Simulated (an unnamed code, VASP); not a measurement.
# Cross-check of GaP between VASP and the unnamed code, part 2 of 2

Aim: how closely do two programs agree when they are given the same cell, functional and k mesh? The cell is taken from a series of runs on this material, whose earlier steps may have relaxed, scaled, displaced or heated it; both programs get it as it stands.

VASP 6.6.1 and the unnamed code.

So far: Set-up; VASP: relaxation of cell and atoms, PBEsol, pair 1; the unnamed code: relaxation of cell and atoms, PBEsol, pair 1; Side by side.

**5. VASP: relaxation of cell and atoms, PBEsol, pair 2**

Level of this step: PBEsol; plane waves and PAW (Ga_d, P) (VASP).

The relaxed volume is the usual yardstick between codes: in a stiff, nearly cubic crystal its relative difference is about their pressure difference at one cell divided by the bulk modulus. This pair takes another cell of the material, with 8 atoms against 4 for the pair before.

File INCAR:

```
SYSTEM = GaP
PREC = Accurate
ENCUT = 500
EDIFF = 1E-07
NELM = 120
ISMEAR = -1
SIGMA = 0.02
LREAL = .FALSE.
ALGO = Normal
GGA = PS
NBANDS = 44
LORBIT = 11
LWAVE = .FALSE.
LCHARG = .FALSE.
ISIF = 3
IBRION = 2
NSW = 80
EDIFFG = -0.005
LASPH = .TRUE.
GGA_COMPAT = .FALSE.
NELMIN = 4
EFERMI = MIDGAP
KPAR = 4
```

File POSCAR:

```
GaP
1.0
    3.8500000000      0.0000000000      0.0000000000
   -1.9250000000      3.3341978000      0.0000000000
    0.0000000000      0.0000000000     12.5740473500
Ga P
4 4
Direct
    0.6666666567      0.3333333233      0.0000000000
    0.9999999900      0.9999999900      0.2500000000
    0.3333333233      0.6666666567      0.5000000000
    0.9999999900      0.9999999900      0.7500000000
    0.6666666567      0.3333333233      0.1875000000
    0.9999999900      0.9999999900      0.4375000000
    0.3333333233      0.6666666567      0.6875000000
    0.9999999900      0.9999999900      0.9375000000
```

File KPOINTS:

```
Automatic mesh
0
Gamma
10 10 3
0 0 0
```

The projector-augmented-wave data sets are Ga_d and P (PBE family, release 64).

On the command line:

```sh
$ mpirun -np 4 vasp_std
```

Numbers of over 12 decimals in the logs are rounded to 6 here.

What it wrote:

```text
[banner, memory and clock lines left out]
running    4 mpi-ranks, on    1 nodes
[...]
[... a notice as in an earlier step ...]

 LDA part: xc-table for (Slater+PW92), standard interpolation
 POSCAR, INCAR and KPOINTS ok, starting setup
[...]
entering main loop
       N       E                     dE             d eps       ncg     rms          rms(c)
DAV:   1     0.619665706411E+03    0.61967E+03   -0.32149E+04  2564   0.238E+03
DAV:   2     0.614682556036E+02   -0.55820E+03   -0.54069E+03  2608   0.595E+02
DAV:   3    -0.345815172387E+02   -0.96050E+02   -0.93003E+02  2888   0.176E+02
DAV:   4    -0.406194067881E+02   -0.60379E+01   -0.59992E+01  3112   0.437E+01
[...]
DAV:  16    -0.396636700715E+02    0.17971E-06   -0.45796E-06  2752   0.369E-02    0.426E-03
DAV:  17    -0.396636696907E+02    0.38090E-06   -0.69401E-07  3260   0.162E-02    0.342E-03
DAV:  18    -0.396636696377E+02    0.52958E-07   -0.11616E-07  1496   0.130E-02
   1 F= -.39663670E+02 E0= -.39663670E+02  d E =-.396637E+02
[... from here on, the cycles between the ionic steps are left out ...]
   2 F= -.39666177E+02 E0= -.39666177E+02  d E =-.250739E-02
   3 F= -.39666332E+02 E0= -.39666332E+02  d E =-.266264E-02
   4 F= -.39666688E+02 E0= -.39666688E+02  d E =-.356218E-03
   5 F= -.39666699E+02 E0= -.39666699E+02  d E =-.366613E-03
   6 F= -.39666699E+02 E0= -.39666699E+02  d E =-.366618E-03
   7 F= -.39666714E+02 E0= -.39666714E+02  d E =-.155197E-04
 trial-energy change:   -0.000016  1 .order   -0.000016   -0.000025   -0.000006
 step:   1.3462(harm=  1.3462)  dis= 0.00056  next Energy=   -39.666716 (dE=-0.168E-04)
 reached required accuracy - stopping structural energy minimisation
```

Hardware: 4 MPI ranks of AMD EPYC 9R45 (Zen 5), shared host.

OUTCAR, selected parts (step 5):

```text
  Total       -0.0134437     -0.0134437      0.0046796      0.0000000      0.0000000      0.0000000
  in kB       -0.1340882     -0.1340882      0.0466751      0.0000000      0.0000000      0.0000000
  external PRESSURE =      -0.0738338 kB  Pullay stress =       0.0000000 kB

 POSITION                                       TOTAL-FORCE (eV/Angst)
 -----------------------------------------------------------------------------------
      1.91902      1.10795     12.59033         0.000000     -0.000000      0.002092
      1.91902      3.32384      3.15234         0.000000     -0.000000      0.000991
     -0.00000      2.21590      6.29443        -0.000000      0.000000      0.002092
      1.91902      3.32384      9.44824        -0.000000     -0.000000      0.000991
      1.91902      1.10795      2.36410        -0.000000     -0.000000     -0.002951
      1.91902      3.32384      5.50285         0.000000      0.000000     -0.000132
     -0.00000      2.21590      8.66000        -0.000000      0.000000     -0.002951
      1.91902      3.32384     11.79875         0.000000     -0.000000     -0.000132
 -----------------------------------------------------------------------------------
    total drift:                                0.000038      0.000066     -0.004835

  FREE ENERGIE OF THE ION-ELECTRON SYSTEM (eV)
  ---------------------------------------------------
  free  energy   TOTEN  =       -39.6667144107 eV

  energy  without entropy=      -39.6667144107  energy(sigma->0) =      -39.66671441

[... 1 part as in an earlier step ...]

[... 3 further parts left out ...]
[key lines of the parts left out:]
E-fermi :   5.4130
```

**6. The unnamed code: relaxation of cell and atoms, PBEsol, pair 2**

The same cell, functional, mesh and smearing now go to the unnamed code.

The cell is taken from a series of runs on this material, whose earlier steps may have relaxed, scaled, displaced or heated it; both programs get it as it stands.

File input.yaml:

```yaml
crystal:
  lattice:
    - [3.85, 0.0, 0.0]
    - [-1.925, 3.3341978, 0.0]
    - [0.0, 0.0, 12.57404735]
  atoms:
    - { symbol: Ga, position: [0.66666667, 0.33333333, 0.0] }
    - { symbol: Ga, position: [0.0, 0.0, 0.25] }
    - { symbol: Ga, position: [0.33333333, 0.66666667, 0.5] }
    - { symbol: Ga, position: [0.0, 0.0, 0.75] }
    - { symbol: P, position: [0.66666667, 0.33333333, 0.1875] }
    - { symbol: P, position: [0.0, 0.0, 0.4375] }
    - { symbol: P, position: [0.33333333, 0.66666667, 0.6875] }
    - { symbol: P, position: [0.0, 0.0, 0.9375] }
kpoints:
  mp_grid: { grid: [10, 10, 3] }
scf:
  occupations: { method: fermi_dirac, width: 0.02 }
hamiltonian:
  xc: pbesol
  pseudopotentials: { kind: paw, paw: { folder: soft_1 }, xc_functional: pbe }
basis:
  ecutwfc: 600
output:
  forces: true
  stress: true
  write_density: true
  write_potential: true
  elf: true
  volumetric_format: npy
relax:
  f_tol: 0.005
  max_steps: 70
  cell: { stress_tol: 0.02, p_target: 0 }
```

On the command line:

```sh
$ dft run input.yaml --threads 4 --pin off --max-ram 10240MiB --backend cpu --events-out ev --progress --plain --runs-dir out
```

What it wrote:

```text
[...]
Crystal: 8 atoms, lattice volume = 161.409 Å³
Basis set: ecut = 600 eV, 5433 PW (Γ), exchange–correlation on 64×64×216 points (8 copies of the dense FFT grid, shifted against one another)
Bands: 44, of which v1, the nominal top of the filled ones, is band 36 counted from 1 (35 counted from 0)
Symmetry: 12 space group operations
[...]
- [0, 0.0, 12.597352]
  atoms:
    - { symbol: Ga, position: [0.666667, 0.333333, -8.987071974805485e-5] }
    - { symbol: Ga, position: [0, 0, 0.250355] }
    - { symbol: Ga, position: [0.333333, 0.666667, 0.499910] }
    - { symbol: Ga, position: [0, 0, 0.750355] }
    - { symbol: P, position: [0.666667, 0.333333, 0.187724] }
    - { symbol: P, position: [0, 0, 0.437011] }
    - { symbol: P, position: [0.333333, 0.666667, 0.687724] }
    - { symbol: P, position: [0, 0, 0.937011] }
[key lines of the parts left out:]
SCF converged after 6 iterations
Free energy (F): -17936.223300 eV
Fermi energy:    7.818062 eV
P = ⅓ Tr σ = 0.0002 GPa (0.002 kbar)
```

Together with a second run for the bands and any earlier pass of the relaxation (not shown), it took 55 s on 4 threads of Arm Neoverse V2, shared host.

**7. Comparison**

The two programs side by side:

```tsv
quantity	unnamed code	VASP	difference
volume (Å³)	160.79	160.63	+0.09 %
edge a after relaxation, in the typed setting (Å)	3.839	3.838	+0.03 %
edge c after relaxation, in the typed setting (Å)	12.597	12.592	+0.04 %
```

**8. The unnamed code: relaxation of cell and atoms, PBEsol, pair 3**

The relaxed volume is the usual yardstick between codes: in a stiff, nearly cubic crystal its relative difference is about their pressure difference at one cell divided by the bulk modulus. This pair takes another cell of the material, with 12 atoms against 8 for the pair before.

The cell is taken from a series of runs on this material, whose earlier steps may have relaxed, scaled, displaced or heated it; both programs get it as it stands.

input.yaml, the sections that differ from step 6:

```yaml
crystal:
  lattice:
    - [3.85, 0.0, 0.0]
    - [-1.925, 3.3341978, 0.0]
    - [0.0, 0.0, 18.86107102]
  atoms:
    - { symbol: Ga, position: [0.0, 0.0, 0.0] }
    - { symbol: Ga, position: [0.33333333, 0.66666667, 0.16666667] }
    - { symbol: Ga, position: [0.66666667, 0.33333333, 0.33333333] }
    - { symbol: Ga, position: [0.0, 0.0, 0.5] }
    - { symbol: Ga, position: [0.66666667, 0.33333333, 0.66666667] }
    - { symbol: Ga, position: [0.33333333, 0.66666667, 0.83333333] }
    - { symbol: P, position: [0.0, 0.0, 0.125] }
    - { symbol: P, position: [0.33333333, 0.66666667, 0.29166667] }
    - { symbol: P, position: [0.66666667, 0.33333333, 0.45833333] }
    - { symbol: P, position: [0.0, 0.0, 0.625] }
    - { symbol: P, position: [0.66666667, 0.33333333, 0.79166667] }
    - { symbol: P, position: [0.33333333, 0.66666667, 0.95833333] }
kpoints:
  mp_grid: { grid: [10, 10, 2] }
output:
  forces: true
  stress: true
# scf, hamiltonian, basis, relax: as in step 6
```

What it wrote:

```text
[...]
Crystal: 12 atoms, lattice volume = 242.113 Å³
Basis set: ecut = 600 eV, 8133 PW (Γ), exchange–correlation on 64×64×320 points (8 copies of the dense FFT grid, shifted against one another)
Bands: 66, of which v1, the nominal top of the filled ones, is band 54 counted from 1 (53 counted from 0)
Symmetry: 12 space group operations
[...]
k-points: 28 of 200
[...]
- { symbol: Ga, position: [0.666667, 0.333333, 0.667000] }
    - { symbol: Ga, position: [0.333333, 0.666667, 0.833285] }
    - { symbol: P, position: [0, 0, 0.125246] }
    - { symbol: P, position: [0.333333, 0.666667, 0.291634] }
    - { symbol: P, position: [0.666667, 0.333333, 0.457947] }
    - { symbol: P, position: [0, 0, 0.625246] }
    - { symbol: P, position: [0.666667, 0.333333, 0.791634] }
    - { symbol: P, position: [0.333333, 0.666667, 0.957947] }
[key lines of the parts left out:]
SCF converged after 6 iterations
Free energy (F): -26904.350116 eV
Fermi energy:    7.792479 eV
P = ⅓ Tr σ = -0.0001 GPa (-0.001 kbar)
```

Together with a second run for the bands and any earlier pass of the relaxation (not shown), it took 2 min on 4 threads of Arm Neoverse V2, shared host.

**9. VASP: relaxation of cell and atoms, PBEsol, pair 3**

The same cell, functional, mesh and smearing now go to VASP, with its own data sets.

INCAR, as its differences from that of step 5:

```diff
@@ -10,3 +10,3 @@
 GGA = PS
-NBANDS = 44
+NBANDS = 66
 LORBIT = 11
```

File POSCAR:

```
GaP
1.0
    3.8500000000      0.0000000000      0.0000000000
   -1.9250000000      3.3341978000      0.0000000000
    0.0000000000      0.0000000000     18.8610710200
Ga P
6 6
Direct
    0.0000000000      0.0000000000      0.0000000000
    0.3333333333      0.6666666667      0.1666666700
    0.6666666667      0.3333333333      0.3333333300
    0.0000000000      0.0000000000      0.5000000000
    0.6666666667      0.3333333333      0.6666666700
    0.3333333333      0.6666666667      0.8333333300
    0.0000000000      0.0000000000      0.1250000000
    0.3333333333      0.6666666667      0.2916666700
    0.6666666667      0.3333333333      0.4583333300
    0.0000000000      0.0000000000      0.6250000000
    0.6666666667      0.3333333333      0.7916666700
    0.3333333333      0.6666666667      0.9583333300
```

File KPOINTS:

```
Automatic mesh
0
Gamma
10 10 2
0 0 0
```

On the command line:

```sh
$ mpirun -np 4 vasp_std
```

What it wrote:

```text
[banner, memory and clock lines left out]
running    4 mpi-ranks, on    1 nodes
[...]
[... a notice as in an earlier step ...]

 LDA part: xc-table for (Slater+PW92), standard interpolation
 POSCAR, INCAR and KPOINTS ok, starting setup
[...]
entering main loop
       N       E                     dE             d eps       ncg     rms          rms(c)
DAV:   1     0.107135611983E+04    0.10714E+04   -0.46532E+04  4202   0.238E+03
DAV:   2     0.153397083401E+03   -0.91796E+03   -0.88212E+03  3808   0.669E+02
DAV:   3    -0.446616182804E+02   -0.19806E+03   -0.18871E+03  4450   0.202E+02
DAV:   4    -0.603417405345E+02   -0.15680E+02   -0.15483E+02  4442   0.560E+01
[...]
DAV:  15    -0.595120802935E+02   -0.82748E-06   -0.35171E-06  4294   0.328E-02    0.196E-03
DAV:  16    -0.595120803320E+02   -0.38521E-07   -0.15508E-06  5202   0.122E-02    0.112E-03
DAV:  17    -0.595120803569E+02   -0.24871E-07   -0.25905E-07  3092   0.348E-03
   1 F= -.59512080E+02 E0= -.59512080E+02  d E =-.595121E+02
[... from here on, the cycles between the ionic steps are left out ...]
   2 F= -.59514451E+02 E0= -.59514451E+02  d E =-.237048E-02
   3 F= -.59514793E+02 E0= -.59514793E+02  d E =-.271308E-02
   4 F= -.59515256E+02 E0= -.59515256E+02  d E =-.462690E-03
   5 F= -.59515293E+02 E0= -.59515293E+02  d E =-.499354E-03
   6 F= -.59515344E+02 E0= -.59515344E+02  d E =-.550426E-03
   7 F= -.59515360E+02 E0= -.59515360E+02  d E =-.157042E-04
   8 F= -.59515363E+02 E0= -.59515363E+02  d E =-.190470E-04
[...]
reached required accuracy - stopping structural energy minimisation
```

Hardware: 4 MPI ranks of AMD EPYC 9R45 (Zen 5), shared host.

OUTCAR, selected parts (step 9):

```text
  Total       -0.0057249     -0.0057249     -0.0052484      0.0000000     -0.0000000      0.0000000
  in kB       -0.0380632     -0.0380632     -0.0348950      0.0000000     -0.0000000      0.0000000
  external PRESSURE =      -0.0370071 kB  Pullay stress =       0.0000000 kB

 POSITION                                       TOTAL-FORCE (eV/Angst)
 -----------------------------------------------------------------------------------
      0.00000      0.00000     18.87009        -0.000000      0.000000     -0.002792
     -0.00000      2.21692      3.15169        -0.000000     -0.000000     -0.001674
      1.91991      1.10846      6.28995        -0.000000     -0.000000     -0.001318
      0.00000      0.00000      9.43406        -0.000000     -0.000000     -0.002792
      1.91991      1.10846     12.58772         0.000000      0.000000     -0.001674
     -0.00000      2.21692     15.72597         0.000000      0.000000     -0.001318
      0.00000      0.00000      2.36335         0.000000      0.000000      0.004393
     -0.00000      2.21692      5.50354         0.000000      0.000000      0.002073
      1.91991      1.10846      8.64250        -0.000000      0.000000     -0.000682
      0.00000      0.00000     11.79937         0.000000      0.000000      0.004393
      1.91991      1.10846     14.93957         0.000000      0.000000      0.002073
     -0.00000      2.21692     18.07852         0.000000      0.000000     -0.000682
 -----------------------------------------------------------------------------------
    total drift:                                0.000000      0.000000     -0.001466

  FREE ENERGIE OF THE ION-ELECTRON SYSTEM (eV)
  ---------------------------------------------------
  free  energy   TOTEN  =       -59.5153629067 eV

  energy  without entropy=      -59.5153629067  energy(sigma->0) =      -59.51536291

[... 1 part as in an earlier step ...]

[... 3 further parts left out ...]
[key lines of the parts left out:]
E-fermi :   5.3861
```

**10. Side by side**

The two programs side by side:

```tsv
quantity	unnamed code	VASP	difference
volume (Å³)	241.22	240.98	+0.10 %
edge a after relaxation, in the typed setting (Å)	3.841	3.840	+0.04 %
edge c after relaxation, in the typed setting (Å)	18.877	18.872	+0.03 %
```

**11. Summary of results**

| Quantity | Value |
| --- | --- |
| difference in volume (relaxation of cell and atoms, PBEsol, pair 1) | 0.094 % |
| difference in volume (relaxation of cell and atoms, PBEsol, pair 2) | 0.094 % |
| difference in volume (relaxation of cell and atoms, PBEsol, pair 3) | 0.10 % |

What this shows: The difference in volume is 0.10 % (relaxation of cell and atoms, PBEsol, pair 3), within the 1.2 % picked in this series as the mark of a large difference, as far as the stopping tolerances let one tell. 2 further pairs of this series are not shown here. How closely two codes agree says nothing of how well the functional describes the real material.

[Lines on the potential files, build, host, timing and source positions are cut from VASP's logs without a mark.]

[Logs are printed without paths, hosts, clocks, repeated set-up lines and the standing remarks that a program may print on its own settings, such as how far it seeks lower states.]

[Hosts, paths, dates, database ids (printed as entryN), source tags and the programs' standing remarks are cut or masked in the printed files.]

[VASP runs that did not converge can be left out without a line of their own.]
